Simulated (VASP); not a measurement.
# BeGe7 (P-43m) in VASP: vibrations by perturbation theory with PBEsol

Aim: the vibrations by perturbation theory of BeGe7 with PBEsol.

Everything below comes from runs of VASP 6.6.1. Logs are shortened: lines on timing, memory, paths and dates and some standing lists are left out, and cuts for length are marked.

### Step 1. The cell of the first run

It takes space group P-43m (No. 215, cubic). Conventional cell: a = 5.676 Å, b = 5.676 Å, c = 5.676 Å, α = 90.00°, β = 90.00°, γ = 90.00°. Be (site symmetry -43m) has 4 Ge at 2.29 Å within 3.0 Å. Ge (site symmetry -42m) has 4 Ge at 2.52 Å within 3.3 Å. Within 3.0 Å of Ge (site symmetry 3m) lie 1 Be at 2.29 Å and 3 Ge at 2.52 Å.

### Step 2. Vibrations by perturbation theory, PBEsol

File INCAR:

```
SYSTEM = BeGe7
ALGO = Normal
EDIFF = 1E-8
ENCUT = 520
GGA = PS
IBRION = 8
ISIF = 2
ISMEAR = 0
KPAR = 4
LASPH = .True.
LCHARG = .False.
LREAL = .False.
LWAVE = .False.
NBANDS = 60
NELECT = 102.0
NELM = 60
NSW = 1
PREC = Accurate
SIGMA = 0.02
```

File KPOINTS:

```
k-points
0
Gamma
  6 6 6
  0 0 0
```

File POSCAR:

```
BeGe7
1.0
    5.6755062372      0.0000000000      0.0000000000
    0.0000000000      5.6755062372      0.0000000000
    0.0000000000      0.0000000000      5.6755062372
Be Ge
1 7
Direct
    0.0000000000      0.0000000000      0.0000000000
    0.5000000000      0.5000000000      0.0000000000
    0.5000000000      0.0000000000      0.5000000000
    0.0000000000      0.5000000000      0.5000000000
    0.2330054901      0.2330054901      0.2330054901
    0.7669945099      0.7669945099      0.2330054901
    0.7669945099      0.2330054901      0.7669945099
    0.2330054901      0.7669945099      0.7669945099
```

Potentials or basis: VASP PAW PBE potentials, release 64 (Be, Ge_d).

Command:

```console
> cat potpaw_PBE.64/Be/POTCAR potpaw_PBE.64/Ge_d/POTCAR > POTCAR
> mpirun -np 4 vasp_std > vasp.out
```

OUTCAR:

```text
SYSTEM = BeGe7
   EDIFF = 1E-8
   ENCUT = 520
   GGA = PS
   IBRION = 8
   ISIF = 2
   ISMEAR = 0
   LASPH = .True.
   LREAL = .False.
   NELECT = 102.0
   NELM = 60
   NSW = 1
   PREC = Accurate

 ion  position               nearest neighbor table
   1  0.000  0.000  0.000-   5 2.29   6 2.29   7 2.29   8 2.29
   2  0.500  0.500  0.000-   5 2.52   6 2.52   7 2.52   8 2.52
   3  0.500  0.000  0.500-   5 2.52   6 2.52   7 2.52   8 2.52
   4  0.000  0.500  0.500-   5 2.52   6 2.52   7 2.52   8 2.52
   5  0.233  0.233  0.233-   1 2.29   2 2.52   3 2.52   4 2.52
   6  0.767  0.767  0.233-   1 2.29   2 2.52   3 2.52   4 2.52
   7  0.767  0.233  0.767-   1 2.29   2 2.52   3 2.52   4 2.52
   8  0.233  0.767  0.767-   1 2.29   2 2.52   3 2.52   4 2.52

  LATTYP: Found a simple cubic cell.
 ALAT       =     5.6755062372

  Lattice vectors:

 A1 = (   5.6755062372,   0.0000000000,   0.0000000000)
 A2 = (   0.0000000000,   5.6755062372,   0.0000000000)
 A3 = (   0.0000000000,   0.0000000000,   5.6755062372)

Analysis of symmetry for initial positions (statically):
=====================================================================
 Subroutine PRICEL returns:
 Original cell was already a primitive cell.

 Routine SETGRP: Setting up the symmetry group for a
 simple cubic supercell.

 Subroutine GETGRP returns: Found 24 space group operations
 (whereof 24 operations were pure point group operations)
 out of a pool of 48 trial point group operations.

The static configuration has the point symmetry T_d .

Analysis of symmetry for dynamics (positions and initial velocities):
=====================================================================
 Subroutine PRICEL returns:
[... 1483 lines left out ...]

 INTERNAL STRAIN TENSOR  FOR ION    5  DIRECTION 1   (eV/Angst):
 -----------------------------------------------------------------------------
     2.21060  0.66348  0.66348
     0.57160  0.01627 -6.36325
     0.57160 -6.36325  0.01627

 INTERNAL STRAIN TENSOR FOR ION    8 for displacements in x,y,z  (eV/Angst):
          X           Y           Z          XY          YZ          ZX
  --------------------------------------------------------------------------------
  x     2.21060     0.01627     0.01627    -0.57160    -6.36325    -0.66348
  y    -0.01627    -2.21060    -0.01627     0.66348    -0.57160    -6.36325
  z    -0.01627    -0.01627    -2.21060    -6.36325    -0.66348     0.57160

 SECOND DERIVATIVES (NOT SYMMETRIZED)
 ------------------------------------
               1X          1Y          1Z          2X          2Y          2Z          3X          3Y          3Z          4X          4Y          4Z          5X          5Y          5Z          6X          6Y          6Z          7X          7Y          7Z          8X          8Y          8Z
  1X    -6.576974    0.000000   -0.000000    1.208294    0.000000    0.000000    1.208294   -0.000000    0.000000   -0.296261    0.000000    0.000000    1.114162    1.399971    1.399971    1.114162    1.399971   -1.399971    1.114162   -1.399971    1.399971    1.114162   -1.399971   -1.399971
  1Y    -0.000000   -6.576974   -0.000000    0.000000    1.208294    0.000000    0.000000   -0.296261    0.000000    0.000000    1.208294    0.000000    1.399971    1.114162    1.399971    1.399971    1.114162   -1.399971   -1.399971    1.114162   -1.399971   -1.399971    1.114162    1.399971
  1Z     0.000000   -0.000000   -6.576974    0.000000    0.000000   -0.296261    0.000000    0.000000    1.208294   -0.000000    0.000000    1.208294    1.399971    1.399971    1.114162   -1.399971   -1.399971    1.114162    1.399971   -1.399971    1.114162   -1.399971    1.399971    1.114162
  2X     1.180268    0.000000    0.000000   -8.187700    0.000000    0.000000   -0.400938    0.000000    0.000000    1.327515    0.000000    0.000000    1.520214    1.691370   -1.386690    1.520214    1.691370    1.386690    1.520214   -1.691370   -1.386690    1.520214   -1.691370    1.386690
  2Y     0.000000    1.180268    0.000000    0.000000   -8.187700    0.000000    0.000000    1.327515    0.000000    0.000000   -0.400938    0.000000    1.691370    1.520214   -1.386690    1.691370    1.520214    1.386690   -1.691370    1.520214    1.386690   -1.691370    1.520214   -1.386690
  2Z     0.000000    0.000000   -0.324571    0.000000    0.000000   -7.148391    0.000000    0.000000    1.327925    0.000000    0.000000    1.327925   -1.258467   -1.258467    1.204278    1.258467    1.258467    1.204278   -1.258467    1.258467    1.204278    1.258467   -1.258467    1.204278
  3X     1.180268    0.000000    0.000000   -0.400938    0.000000    0.000000   -8.187700    0.000000    0.000000    1.327515    0.000000    0.000000    1.520214   -1.386690    1.691370    1.520214   -1.386690   -1.691370    1.520214    1.386690    1.691370    1.520214    1.386690   -1.691370
  3Y     0.000000   -0.324571    0.000000    0.000000    1.327925    0.000000    0.000000   -7.148391    0.000000    0.000000    1.327925    0.000000   -1.258467    1.204278   -1.258467   -1.258467    1.204278    1.258467    1.258467    1.204278    1.258467    1.258467    1.204278   -1.258467
  3Z     0.000000    0.000000    1.180268    0.000000    0.000000    1.327515    0.000000    0.000000   -8.187700    0.000000    0.000000   -0.400938    1.691370   -1.386690    1.520214   -1.691370    1.386690    1.520214    1.691370    1.386690    1.520214   -1.691370   -1.386690    1.520214
  4X    -0.324571    0.000000    0.000000    1.327925    0.000000    0.000000    1.327925    0.000000    0.000000   -7.148391    0.000000    0.000000    1.204278   -1.258467   -1.258467    1.204278   -1.258467    1.258467    1.204278    1.258467   -1.258467    1.204278    1.258467    1.258467
  4Y     0.000000    1.180268    0.000000    0.000000   -0.400938    0.000000    0.000000    1.327515    0.000000    0.000000   -8.187700    0.000000   -1.386690    1.520214    1.691370   -1.386690    1.520214   -1.691370    1.386690    1.520214   -1.691370    1.386690    1.520214    1.691370
  4Z     0.000000    0.000000    1.180268    0.000000    0.000000    1.327515    0.000000    0.000000   -0.400938    0.000000    0.000000   -8.187700   -1.386690    1.691370    1.520214    1.386690   -1.691370    1.520214   -1.386690   -1.691370    1.520214    1.386690    1.691370    1.520214
  5X     1.114899    1.395875    1.395875    1.551451    1.700492   -1.262444    1.551451   -1.262444    1.700492    1.239020   -1.376573   -1.376573   -7.809596   -0.464497   -0.464497    1.349778   -0.002554   -0.079443    1.349778   -0.079443   -0.002554   -0.346780    0.089143    0.089143
  5Y     1.395875    1.114899    1.395875    1.700492    1.551451   -1.262444   -1.376573    1.239020   -1.376573   -1.262444    1.551451    1.700492   -0.464497   -7.809596   -0.464497   -0.002554    1.349778   -0.079443    0.089143   -0.346780    0.089143   -0.079443    1.349778   -0.002554
  5Z     1.395875    1.395875    1.114899   -1.376573   -1.376573    1.239020    1.700492   -1.262444    1.551451   -1.262444    1.700492    1.551451   -0.464497   -0.464497   -7.809596    0.089143    0.089143   -0.346780   -0.002554   -0.079443    1.349778   -0.079443   -0.002554    1.349778
  6X     1.114899    1.395875   -1.395875    1.551451    1.700492    1.262444    1.551451   -1.262444   -1.700492    1.239020   -1.376573    1.376573    1.349778   -0.002554    0.079443   -7.809596   -0.464497    0.464497   -0.346780    0.089143   -0.089143    1.349778   -0.079443    0.002554
  6Y     1.395875    1.114899   -1.395875    1.700492    1.551451    1.262444   -1.376573    1.239020    1.376573   -1.262444    1.551451   -1.700492   -0.002554    1.349778    0.079443   -0.464497   -7.809596    0.464497   -0.079443    1.349778    0.002554    0.089143   -0.346780   -0.089143
  6Z    -1.395875   -1.395875    1.114899    1.376573    1.376573    1.239020   -1.700492    1.262444    1.551451    1.262444   -1.700492    1.551451   -0.089143   -0.089143   -0.346780    0.464497    0.464497   -7.809596    0.079443    0.002554    1.349778    0.002554    0.079443    1.349778
  7X     1.114899   -1.395875    1.395875    1.551451   -1.700492   -1.262444    1.551451    1.262444    1.700492    1.239020    1.376573   -1.376573    1.349778    0.079443   -0.002554   -0.346780   -0.089143    0.089143   -7.809596    0.464497   -0.464497    1.349778    0.002554   -0.079443
  7Y    -1.395875    1.114899   -1.395875   -1.700492    1.551451    1.262444    1.376573    1.239020    1.376573    1.262444    1.551451   -1.700492   -0.089143   -0.346780   -0.089143    0.079443    1.349778    0.002554    0.464497   -7.809596    0.464497    0.002554    1.349778    0.079443
  7Z     1.395875   -1.395875    1.114899   -1.376573    1.376573    1.239020    1.700492    1.262444    1.551451   -1.262444   -1.700492    1.551451   -0.002554    0.079443    1.349778   -0.079443    0.002554    1.349778   -0.464497    0.464497   -7.809596    0.089143   -0.089143   -0.346780
  8X     1.114899   -1.395875   -1.395875    1.551451   -1.700492    1.262444    1.551451    1.262444   -1.700492    1.239020    1.376573    1.376573   -0.346780   -0.089143   -0.089143    1.349778    0.079443    0.002554    1.349778    0.002554    0.079443   -7.809596    0.464497    0.464497
  8Y    -1.395875    1.114899    1.395875   -1.700492    1.551451   -1.262444    1.376573    1.239020   -1.376573    1.262444    1.551451    1.700492    0.079443    1.349778   -0.002554   -0.089143   -0.346780    0.089143    0.002554    1.349778   -0.079443    0.464497   -7.809596   -0.464497
  8Z    -1.395875    1.395875    1.114899    1.376573   -1.376573    1.239020   -1.700492   -1.262444    1.551451    1.262444    1.700492    1.551451    0.079443   -0.002554    1.349778    0.002554   -0.079443    1.349778   -0.089143    0.089143   -0.346780    0.464497   -0.464497   -7.809596

 Eigenvectors and eigenvalues of the dynamical matrix
 ----------------------------------------------------

   1 f  =   13.818737 THz    86.825683 2PiTHz  460.943437 cm-1    57.149677 meV
             X         Y         Z           dx          dy          dz
      0.000000  0.000000  0.000000     0.785718   -0.364244   -0.425303
      2.837753  2.837753  0.000000    -0.047896    0.022204   -0.004452
      2.837753  0.000000  2.837753    -0.047896   -0.003812    0.025926
      0.000000  2.837753  2.837753     0.008224    0.022204    0.025926
      1.322424  1.322424  1.322424     0.016934   -0.007397   -0.008689
      4.353082  4.353082  1.322424    -0.051900   -0.076231    0.059526
      4.353082  1.322424  4.353082    -0.042018    0.050936   -0.067640
      1.322424  4.353082  4.353082    -0.110852    0.119770    0.118478
[... 243 lines left out ...]
  24 f/i=    0.053822 THz     0.338174 2PiTHz    1.795309 cm-1     0.222590 meV
             X         Y         Z           dx          dy          dz
      0.000000  0.000000  0.000000    -0.058411    0.114080    0.000645
      2.837753  2.837753  0.000000    -0.171142    0.334250    0.001931
      2.837753  0.000000  2.837753    -0.171142    0.341551    0.001889
      0.000000  2.837753  2.837753    -0.174881    0.334250    0.001889
      1.322424  1.322424  1.322424    -0.173206    0.333104    0.000140
      4.353082  4.353082  1.322424    -0.173166    0.333144    0.003606
      4.353082  1.322424  4.353082    -0.166103    0.329507    0.007243
      1.322424  4.353082  4.353082    -0.166063    0.329467   -0.003497

--------------------------------------------------------------------------------------------------------

 ELASTIC MODULI CONTR FROM IONIC RELAXATION (kBar)
 Direction    XX          YY          ZZ          XY          YZ          ZX
 --------------------------------------------------------------------------------
 XX         -15.8573      0.6501      0.6501     -0.0000     -0.0000      0.0000
 YY           0.6501    -15.8573      0.6501      0.0000      0.0000      0.0000
 ZZ           0.6501      0.6501    -15.8573     -0.0000     -0.0000      0.0000
 XY          -0.0000     -0.0000     -0.0000   -283.3017      0.0000     -0.0000
 YZ           0.0000      0.0000     -0.0000      0.0000   -283.3017     -0.0000
 ZX           0.0000      0.0000      0.0000     -0.0000     -0.0000   -283.3017
 --------------------------------------------------------------------------------
```

Run time: 22 min. Hardware: 4 MPI ranks of Intel Xeon Platinum 8488C (Sapphire Rapids), shared host; peak memory 1.5 GiB.

What came out:

```
Highest phonon frequency at Γ : 461 cm⁻¹
```

Phonon frequencies in cm⁻¹ (negative: imaginary):
```csv
q point,frequencies
"(0.000, 0.000, 0.000)",-2 -2 -2 70 70 70 95 95 95 196 196 200 200 200 213 213 213 213 226 226 226 461 461 461
```

Caveat: the cell carries a net charge on a neutralising background, which shifts energy and pressure; the cell stands under pressure or tension, which shifts response properties; the cell is charged against a uniform background, so pressure and absolute levels hang on convention.
